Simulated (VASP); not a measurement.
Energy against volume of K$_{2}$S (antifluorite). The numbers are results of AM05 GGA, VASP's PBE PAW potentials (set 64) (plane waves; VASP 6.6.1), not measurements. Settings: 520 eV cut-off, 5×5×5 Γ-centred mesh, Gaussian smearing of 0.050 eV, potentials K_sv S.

```
V (Å³/atom)  E (eV/atom)
-----------  -----------
32.889          -3.10729
33.906          -3.10964
34.923          -3.10844
35.940          -3.10425
```

Problem. Fit these four points and predict the energy of the run at 31.871 Å³/atom.

Solution. A cubic in V^(−2/3), the third-order Birch-Murnaghan form, passes through the four points with V0 = 34.04 Å³/atom and B0 = 18 GPa, and gives -3.1007 eV/atom there. The run gave -3.1008 eV/atom, -0.1 meV/atom from the fit; all five points give B0 = 18 GPa.

The compound is K2S in the antifluorite structure. It was relaxed first.
